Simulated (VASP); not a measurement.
Output of a VASP run:

OSZICAR:
```
       N       E                     dE             d eps       ncg     rms          rms(c)
DAV:   1     0.208986551302E+03    0.20899E+03   -0.15959E+04   780   0.102E+03
DAV:   2    -0.383264683379E+02   -0.24731E+03   -0.24396E+03   851   0.280E+02
DAV:   3    -0.502351582856E+02   -0.11909E+02   -0.11612E+02   901   0.560E+01
DAV:   4    -0.504258674436E+02   -0.19071E+00   -0.19037E+00   864   0.699E+00
DAV:   5    -0.504295799617E+02   -0.37125E-02   -0.37088E-02   936   0.829E-01    0.223E+01
DAV:   6    -0.488667165377E+02    0.15629E+01   -0.90959E+00   848   0.144E+01    0.997E+00
DAV:   7    -0.486778070931E+02    0.18891E+00   -0.10280E+00   883   0.439E+00    0.429E+00
DAV:   8    -0.486414821361E+02    0.36325E-01   -0.16961E-01   909   0.240E+00    0.488E-01
DAV:   9    -0.486401712110E+02    0.13109E-02   -0.10105E-02   908   0.507E-01    0.206E-01
DAV:  10    -0.486398710490E+02    0.30016E-03   -0.21817E-03   892   0.281E-01    0.682E-02
DAV:  11    -0.486398789152E+02   -0.78662E-05   -0.31712E-04   924   0.841E-02    0.216E-02
DAV:  12    -0.486398788827E+02    0.32513E-07   -0.26217E-05   885   0.258E-02    0.911E-03
DAV:  13    -0.486398789625E+02   -0.79870E-07   -0.31726E-06   759   0.946E-03
   1 F= -.48639879E+02 E0= -.48630044E+02  d E =-.196691E-01
```

### OUTCAR
```
------------------------ aborting loop because EDIFF is reached ----------------------------------------
  FORCE on cell =-STRESS in cart. coord.  units (eV):
  Direction    XX          YY          ZZ          XY          YZ          ZX
  --------------------------------------------------------------------------------------
  Total       -1.7961397     -2.2649901     -1.6413456      0.0000000      0.0000000      0.0226111
  in kB      -26.5360298    -33.4627888    -24.2491131      0.0000000      0.0000000      0.3340550
  external PRESSURE =     -28.0826439 kB  Pullay stress =       0.0000000 kB
  volume of cell :      108.45
      direct lattice vectors                 reciprocal lattice vectors
     4.683750000 -1.709955000  0.000000000     0.106752068 -0.292405356  0.061093200
     4.683750000  1.709955000  0.000000000     0.106752068  0.292405356  0.061093200
    -3.874565000  0.000000000  6.770276000     0.000000000  0.000000000  0.147704466
  FREE ENERGIE OF THE ION-ELECTRON SYSTEM (eV)
  ---------------------------------------------------
  free  energy   TOTEN  =       -48.6398789625 eV

  energy  without entropy=      -48.6202098643  energy(sigma->0) =      -48.63004441
```
(Selected blocks of OUTCAR.)

### POSCAR
```
TaAs2
1
    4.6837500000    -1.7099550000     0.0000000000
    4.6837500000     1.7099550000     0.0000000000
   -3.8745650000     0.0000000000     6.7702760000
Ta As
2 4
Direct
  0.8425100000   0.8425100000   0.8038400000
  0.1574900000   0.1574900000   0.1961600000
  0.1397500000   0.1397500000   0.5278400000
  0.8602500000   0.8602500000   0.4721600000
  0.5943500000   0.5943500000   0.8940800000
  0.4056500000   0.4056500000   0.1059200000
```

Question: Write an INCAR and KPOINTS that could have produced this output.

Answer: One answer among several that fit: the input of the run itself, PBEsol GGA, plane waves, VASP's PBE PAW potentials (set 64).

INCAR:
```
SYSTEM = TaAs2
PREC = Accurate
ENCUT = 300
EDIFF = 1E-6
NELM = 100
ALGO = Normal
LREAL = .FALSE.
LASPH = .TRUE.
ISMEAR = -1
SIGMA = 0.1
GGA = PS
LMAXMIX = 6
LWAVE = .FALSE.
LCHARG = .FALSE.
ISIF = 2
```

### KPOINTS
```
Automatic mesh
0
Gamma
4 4 2
0 0 0
```

POTCAR, in this order: Ta_pv As (PBE.64 set). Program: vasp_std.

At this cut-off the stress carries a Pulay error, which pulls relaxed volumes low.

The structure comes from a computed database's TaAs2 entry; how it stands against other phases isn't given here. The cell was not relaxed at this level. The k-mesh is coarse (spacing up to 0.50 per Å, 2π included), so the numbers may not be converged in it.
